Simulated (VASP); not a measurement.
# CdPd (F-43m) in VASP: further runs

CdPd is run at these levels: r2SCAN; tasks: single point, relaxation of cell and atoms.

All numbers are computed with VASP 6.6.1; they aren't measurements. Logs are shortened: lines on timing, memory, paths and dates and some standing lists are left out, and cuts for length are marked.

**1. The cell of the first run**

Symmetry: F-43m, No. 216, cubic system. The conventional cell has a = 6.004 Å, b = 6.004 Å, c = 6.004 Å, α = 90.00°, β = 90.00°, γ = 90.00°. Cd (site symmetry -43m) has 4 Pd at 2.60 Å within 3.4 Å. Within 3.4 Å of Pd (site symmetry -43m) lie 4 Cd at 2.60 Å.

**2. Single point, r2SCAN**

File POSCAR:

```
CdPd
1.0
    0.0000000000      3.0020017881      3.0020017881
    3.0020017881      0.0000000000      3.0020017881
    3.0020017881      3.0020017881      0.0000000000
Cd Pd
1 1
Direct
    0.0000000000      0.0000000000      0.0000000000
    0.2500000000      0.2500000000      0.2500000000
```

File INCAR.step1:

```
PREC = Accurate
ENCUT = 520
ISMEAR = 1
SIGMA = 0.1
LREAL = False
LASPH = True
NELM = 80
NBANDS = 18
GGA = PE
ALGO = Normal
EDIFF = 1E-4
LWAVE = True
LCHARG = False
```

File INCAR.step2:

```
PREC = Accurate
ENCUT = 520
EDIFF = 1E-6
ISMEAR = 1
SIGMA = 0.1
LREAL = False
LASPH = True
NELM = 80
ALGO = Normal
ISIF = 2
LWAVE = False
LCHARG = False
METAGGA = R2SCAN
LMIXTAU = True
NBANDS = 18
ISTART = 1
```

File KPOINTS:

```
Automatic mesh
0
Gamma
  7 7 7
```

Potentials or basis: VASP PAW PBE potentials, release 64 (Cd, Pd).

Started as:

```
> cat potpaw_PBE.64/Cd/POTCAR potpaw_PBE.64/Pd/POTCAR > POTCAR
> cp INCAR.step1 INCAR
> mpirun -np 1 vasp_std > vasp.out
> cp INCAR.step2 INCAR
> mpirun -np 1 vasp_std > vasp.out
```

OUTCAR:

```text
PREC = Accurate
   ENCUT = 520
   EDIFF = 1E-6
   ISMEAR = 1
   LREAL = False
   LASPH = True
   NELM = 80
   ISIF = 2
   METAGGA = R2SCAN
   ISTART = 1

 ion  position               nearest neighbor table
   1  0.000  0.000  0.000-   2 2.60   2 2.60   2 2.60   2 2.60
   2  0.250  0.250  0.250-   1 2.60   1 2.60   1 2.60   1 2.60

  LATTYP: Found a face centered cubic cell.
 ALAT       =     6.0040035762

  Lattice vectors:

 A1 = (   0.0000000000,   3.0020017881,   3.0020017881)
 A2 = (   3.0020017881,   0.0000000000,   3.0020017881)
 A3 = (   3.0020017881,   3.0020017881,   0.0000000000)

Analysis of symmetry for initial positions (statically):
=====================================================================
 Subroutine PRICEL returns:
 Original cell was already a primitive cell.

 Routine SETGRP: Setting up the symmetry group for a
 face centered cubic supercell.

 Subroutine GETGRP returns: Found 24 space group operations
 (whereof 24 operations were pure point group operations)
 out of a pool of 48 trial point group operations.

The static configuration has the point symmetry T_d .

Analysis of symmetry for dynamics (positions and initial velocities):
=====================================================================
 Subroutine PRICEL returns:
 Original cell was already a primitive cell.

 Routine SETGRP: Setting up the symmetry group for a
 face centered cubic supercell.

 Subroutine GETGRP returns: Found 24 space group operations
 (whereof 24 operations were pure point group operations)
 out of a pool of 48 trial point group operations.

The dynamic configuration has the point symmetry T_d .

 Subroutine INISYM returns: Found 24 space group operations
 (whereof 24 operations are pure point group operations),
 and found     1 'primitive' translations

----------------------------------------------------------------------------------------

                                     Primitive cell

  volume of cell :      54.1082

  direct lattice vectors                    reciprocal lattice vectors
     0.000000000  3.002001788  3.002001788    -0.166555530  0.166555530  0.166555530
     3.002001788  0.000000000  3.002001788     0.166555530 -0.166555530  0.166555530
     3.002001788  3.002001788  0.000000000     0.166555530  0.166555530 -0.166555530

  length of vectors
     4.245471643  4.245471643  4.245471643     0.288482641  0.288482641  0.288482641

  position of ions in fractional coordinates (direct lattice)
[... 64 lines left out ...]
 SYSTEM =  unknown system
   PREC   = accura    normal or accurate (medium, high low for compatibility)
   ISTART =      1    job   : 0-new  1-cont  2-samecut
   ICHARG =      0    charge: 1-file 2-atom 10-const
   ISPIN  =      1    spin polarized calculation?
   LNONCOLLINEAR =      F non collinear calculations
   LSORBIT =      F    spin-orbit coupling
   LASPH  =      T    aspherical Exc in radial PAW
   ENCUT  =  520.0 eV  38.22 Ry    6.18 a.u.   7.89  7.89  7.89*2*pi/ulx,y,z
   NELM   =     80;   NELMIN=  2; NELMDL=  0     # of ELM steps
   EDIFF  = 0.1E-05   stopping-criterion for ELM
   LREAL  =      F    real-space projection
[... 7 lines left out ...]
   TEBEG  =    0.0;   TEEND  =   0.0 temperature during run
   PSTRESS=    0.0 pullay stress
   NELECT =      22.0000    total number of electrons
   NUPDOWN=      -1.0000    fix difference up-down
   EMIN   =  10.00;   EMAX   =-10.00  energy-range for DOS
   EFERMI =   0.00;   METHOD = LEGACY
   ISMEAR =     1;   SIGMA  =   0.10  broadening in eV -4-tet -1-fermi 0-gaus
   EFERMI_NEDOS =   21; number of points for ismear=-14 and -15
   IALGO  =     38    algorithm
   IMIX   =      4    mixing-type and parameters
     AMIX     =   0.40;   BMIX     =  1.00
     AMIX_MAG =   1.60;   BMIX_MAG =  1.00
  volume/ion in A,a.u.               =      27.05       182.57
  Fermi-wavevector in a.u.,A,eV,Ry     =   1.212816  2.291889 20.013105  1.470922
  Thomas-Fermi vector in A             =   2.348288
   LORBIT       =      0    0 simple, 1 ext, 2 COOP (PROOUT), +10 PAW based schemes
   METAGGA = R2SCAN    functional components
   LHFCALC =     F    Hartree Fock is set to
   AEXX    =    0.0000 exact exchange contribution
   IVDW    =     0    specifies the selected vdW correction
   LEPSILON=     F    determine dielectric tensor
   LRPA    =     F    only Hartree local field effects (RPA)
 non-spin polarized calculation
 Methfessel and Paxton  Order N= 1 SIGMA  =   0.10
  energy-cutoff  :      520.00
  volume of cell :       54.11
 maximum number of plane-waves:      1468
   NGX = 15   NGY = 15   NGZ = 15

 number of electron      21.9999988 magnetization

 Free energy of the ion-electron system (eV)
  ---------------------------------------------------
  ext. energy  EPLUGINS =         0.00000000
  ---------------------------------------------------
  free energy    TOTEN  =       -42.05444969 eV

  energy without entropy =      -42.05233608  energy(sigma->0) =      -42.05374516

 E-fermi :   1.8230     XC(G=0): -10.0208

 val. band max:        1.6280483626   @ k =  -0.4286   0.1429   0.0000
 cond. band min:       1.8247085202   @ k =  -0.4286   0.4286   0.0000
 fundamental gap:      0.1966601576
 Fermi energy:         1.8229602092

 k-point     1 :       0.0000    0.0000    0.0000
  band No.  band energies     occupation
      1      -6.6869      2.00000
      2      -6.6869      2.00000
      3      -6.6869      2.00000
      4      -6.5969      2.00000
      5      -6.5969      2.00000
      6      -3.8601      2.00000
[... 397 lines left out ...]
      5      -6.4960      2.00000
      6      -1.5915      2.00000
[... 10 lines left out ...]
     17      14.2559      0.00000
     18      14.5282      0.00000

------------------------ aborting loop because EDIFF is reached ----------------------------------------

  FORCE on cell =-STRESS in cart. coord.  units (eV):
  Direction    XX          YY          ZZ          XY          YZ          ZX
  --------------------------------------------------------------------------------------
  -------------------------------------------------------------------------------------
  Total        0.2363014      0.2363014      0.2363014      0.0000000      0.0000000     -0.0000000
  in kB        6.9970357      6.9970357      6.9970357      0.0000000      0.0000000     -0.0000000
  external PRESSURE =       6.9970357 kB  Pullay stress =       0.0000000 kB

 VOLUME and BASIS-vectors are now :
 -----------------------------------------------------------------------------
  energy-cutoff  :      520.00
  volume of cell :       54.11
      direct lattice vectors                 reciprocal lattice vectors
     0.000000000  3.002001788  3.002001788    -0.166555530  0.166555530  0.166555530
     3.002001788  0.000000000  3.002001788     0.166555530 -0.166555530  0.166555530
     3.002001788  3.002001788  0.000000000     0.166555530  0.166555530 -0.166555530

 POSITION                                       TOTAL-FORCE (eV/Angst)
 -----------------------------------------------------------------------------------
      0.00000      0.00000      0.00000         0.000000      0.000000      0.000000
      1.50100      1.50100      1.50100        -0.000000     -0.000000     -0.000000
 -----------------------------------------------------------------------------------
    total drift:                               -0.000005     -0.000005     -0.000005

  FREE ENERGIE OF THE ION-ELECTRON SYSTEM (eV)
  ---------------------------------------------------
  free  energy   TOTEN  =       -42.0544496939 eV

  energy  without entropy=      -42.0523360777  energy(sigma->0) =      -42.05374516
```

OUTCAR.step1:

```text
PREC = Accurate
   ENCUT = 520
   ISMEAR = 1
   LREAL = False
   LASPH = True
[... 634 lines left out ...]
      0.00000      0.00000      0.00000        -0.000000     -0.000000     -0.000000
      1.50100      1.50100      1.50100         0.000000      0.000000      0.000000
 -----------------------------------------------------------------------------------
    total drift:                               -0.000000     -0.000000     -0.000000

  FREE ENERGIE OF THE ION-ELECTRON SYSTEM (eV)
  ---------------------------------------------------
  free  energy   TOTEN  =        -5.0056536749 eV

  energy  without entropy=       -5.0038529761  energy(sigma->0) =       -5.00505344
```

Run time: 43 s. Hardware: 1 thread of AMD EPYC 9R45 (Zen 5), shared host; peak memory 0.16 GiB.

What came out:

* Free energy: -42.0544 eV
* Pressure: 0.7 GPa
* Band gap on the k mesh: zero (bands 11 and 12 overlap by 0.23 eV)

Levels at points of the mesh, in eV from the Fermi level:
| k point | band 7 | band 8 | band 9 | band 10 | band 11 | band 12 | band 13 | band 14 | band 15 | band 16 |
| --- | --- | --- | --- | --- | --- | --- | --- | --- | --- | --- |
| (0.00, 0.00, 0.00) | -2.22 | -2.22 | -2.22 | -1.56 | -1.56 | 9.16 | 9.16 | 9.16 | 9.71 | 9.71 |

Caveat: the PAW data sets were made with another functional, which shifts forces and pressure a little.

(Continued in part 2 of 2.)

The gap in the log of VASP goes by the Fermi energy; the results here count the filled bands.